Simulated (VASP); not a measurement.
These are r2SCAN meta-GGA, VASP's PBE PAW potentials (set 64) (plane waves; VASP 6.6.1) values and carry that method's errors.

The input files of a VASP run:

File KPOINTS:
```
Automatic mesh
0
Gamma
12 12 12
0 0 0
```

POSCAR:
```
Yb
1
    0.0000000000     2.7052604113     2.7052604113
    2.7052604113     0.0000000000     2.7052604113
    2.7052604113     2.7052604113     0.0000000000
Yb
1
Direct
  0.0000000000   0.0000000000   0.0000000000
```

INCAR:
```
SYSTEM = Yb
PREC = Accurate; ENCUT = 480; LREAL = .False.
LASPH = .True.
EDIFF = 1E-7; NELM = 100; ALGO = Normal
LMAXMIX = 6; LMIXTAU = .True.
ISMEAR = 1; SIGMA = 0.1
METAGGA = R2SCAN
ISIF = 2
LWAVE = .False.; LCHARG = .False.
```

POTCAR, in this order: Yb_2 (PBE.64 set). Program: vasp_std.

The resulting files:

OSZICAR:
```
       N       E                     dE             d eps       ncg     rms          rms(c)
DAV:   1    -0.295093336065E+02   -0.29509E+02   -0.44300E+03  1216   0.856E+02
DAV:   2    -0.335364130891E+02   -0.40271E+01   -0.39691E+01  1448   0.491E+01
DAV:   3    -0.335655924332E+02   -0.29179E-01   -0.29176E-01  1680   0.469E+00
DAV:   4    -0.335656461625E+02   -0.53729E-04   -0.53729E-04  1592   0.172E-01
DAV:   5    -0.335656461974E+02   -0.34925E-07   -0.34855E-07  1592   0.464E-03    0.929E+00
DAV:   6    -0.333422779992E+02    0.22337E+00   -0.37701E-01  1168   0.581E+00    0.527E+00
DAV:   7    -0.335201540974E+02   -0.17788E+00   -0.86519E-02  1152   0.353E+00    0.222E-01
DAV:   8    -0.333722191197E+02    0.14793E+00   -0.50856E-02  1200   0.260E+00    0.103E-01
DAV:   9    -0.334802423312E+02   -0.10802E+00   -0.35244E-02  1248   0.153E+00    0.940E-02
DAV:  10    -0.334801104921E+02    0.13184E-03   -0.12788E-04  1584   0.113E-01    0.981E-02
DAV:  11    -0.334748258017E+02    0.52847E-02   -0.90089E-05  1200   0.108E-01    0.105E-01
DAV:  12    -0.334597514551E+02    0.15074E-01   -0.14430E-03  1168   0.355E-01    0.507E-02
DAV:  13    -0.334542555659E+02    0.54959E-02   -0.21352E-03  1168   0.478E-01    0.122E-01
DAV:  14    -0.334541948523E+02    0.60714E-04   -0.59352E-05  1600   0.835E-02    0.146E-01
DAV:  15    -0.334541616716E+02    0.33181E-04   -0.10204E-04  1200   0.526E-02    0.128E-01
DAV:  16    -0.334541747009E+02   -0.13029E-04   -0.88585E-06  1432   0.314E-02    0.103E-01
DAV:  17    -0.334542031307E+02   -0.28430E-04   -0.19180E-05  1256   0.366E-02    0.776E-02
DAV:  18    -0.334541989778E+02    0.41528E-05   -0.23334E-05  1184   0.441E-02    0.444E-02
DAV:  19    -0.334541993999E+02   -0.42208E-06   -0.17399E-05  1344   0.436E-02    0.144E-02
DAV:  20    -0.334541980206E+02    0.13793E-05   -0.11679E-06  1552   0.129E-02    0.122E-02
DAV:  21    -0.334541980476E+02   -0.26963E-07   -0.10276E-06  1280   0.117E-02    0.252E-03
DAV:  22    -0.334541958550E+02    0.21926E-05   -0.27624E-07  1248   0.791E-03    0.154E-03
DAV:  23    -0.334541973811E+02   -0.15261E-05   -0.81181E-08  1184   0.357E-03    0.822E-04
DAV:  24    -0.334541967116E+02    0.66948E-06   -0.64426E-08   752   0.170E-03    0.799E-04
DAV:  25    -0.334541968879E+02   -0.17634E-06   -0.27046E-09   624   0.338E-04    0.660E-04
DAV:  26    -0.334541967190E+02    0.16893E-06   -0.66894E-09   592   0.785E-04    0.130E-04
DAV:  27    -0.334541968309E+02   -0.11189E-06   -0.96700E-10   576   0.362E-04    0.170E-04
DAV:  28    -0.334541967544E+02    0.76492E-07   -0.20783E-09   576   0.298E-04
   1 F= -.33454197E+02 E0= -.33454157E+02  d E =-.119769E-03
```

File OUTCAR:
```
------------------------ aborting loop because EDIFF is reached ----------------------------------------
  FORCE on cell =-STRESS in cart. coord.  units (eV):
  Direction    XX          YY          ZZ          XY          YZ          ZX
  --------------------------------------------------------------------------------------
  Total       -0.0705620     -0.0705620     -0.0705620      0.0000000      0.0000000      0.0000000
  in kB       -2.8551207     -2.8551207     -2.8551207      0.0000000      0.0000000      0.0000000
  external PRESSURE =      -2.8551207 kB  Pullay stress =       0.0000000 kB
  volume of cell :       39.60
      direct lattice vectors                 reciprocal lattice vectors
     0.000000000  2.705260411  2.705260411    -0.184825090  0.184825090  0.184825090
     2.705260411  0.000000000  2.705260411     0.184825090 -0.184825090  0.184825090
     2.705260411  2.705260411  0.000000000     0.184825090  0.184825090 -0.184825090
 POSITION                                       TOTAL-FORCE (eV/Angst)
 -----------------------------------------------------------------------------------
      0.00000      0.00000      0.00000        -0.000000     -0.000000      0.000000
 -----------------------------------------------------------------------------------
    total drift:                               -0.000000     -0.000000     -0.000000
  FREE ENERGIE OF THE ION-ELECTRON SYSTEM (eV)
  ---------------------------------------------------
  free  energy   TOTEN  =       -33.4541967544 eV

  energy  without entropy=      -33.4540769850  energy(sigma->0) =      -33.45415683
```
(Selected blocks of OUTCAR.)

File OUTCAR:
```
 val. band max:        1.2676385055   @ k =  -0.3333   0.4167   0.1667

 cond. band min:       1.3369498749   @ k =  -0.4167   0.2500   0.0000


 Fermi energy:         1.3360695432

 k-point     1 :       0.0000    0.0000    0.0000
  band No.  band energies     occupation
      1     -22.6958      2.00000
      2     -22.6957      2.00000
      3     -22.6957      2.00000
      4      -3.7173      2.00000
      5       4.8088      0.00000
      6       4.8088      0.00000
      7       4.8088      0.00000
      8       6.8962      0.00000

 k-point     2 :       0.0833    0.0000    0.0000
  band No.  band energies     occupation
      1     -22.7144      2.00000
      2     -22.6982      2.00000
      3     -22.6982      2.00000
      4      -3.5632      2.00000
      5       4.5396      0.00000
      6       4.8811      0.00000
      7       4.8811      0.00000
      8       6.7820      0.00000

 k-point     3 :       0.1667    0.0000    0.0000
  band No.  band energies     occupation
      1     -22.7651      2.00000
      2     -22.7048      2.00000
      3     -22.7048      2.00000
      4      -3.1155      2.00000
      5       3.9157      0.00000
      6       5.0170      0.00000
      7       5.0170      0.00000
      8       6.6170      0.00000

 k-point     4 :       0.2500    0.0000    0.0000
  band No.  band energies     occupation
      1     -22.8332      2.00000
      2     -22.7138      2.00000
      3     -22.7138      2.00000
      4      -2.4189      2.00000
      5       3.1895     -0.00000
      6       4.9903      0.00000
      7       4.9903      0.00000
      8       6.7825      0.00000

 k-point     5 :       0.3333    0.0000    0.0000
  band No.  band energies     occupation
      1     -22.9001      2.00000
      2     -22.7228      2.00000
      3     -22.7228      2.00000
      4      -1.5557      2.00000
      5       2.4700     -0.00000
      6       4.7857      0.00000
      7       4.7857      0.00000
...
```

The 4f electrons are frozen in the core of the lanthanide potential, so the 4f levels are missing from the bands. In divalent Yb this shell is full and carries no moment. The run gives a metal, so the band maximum and minimum printed above don't mark a gap.

The crystal is elemental Yb in the fcc structure. This cell was stretched on purpose by 0.5% along each axis.
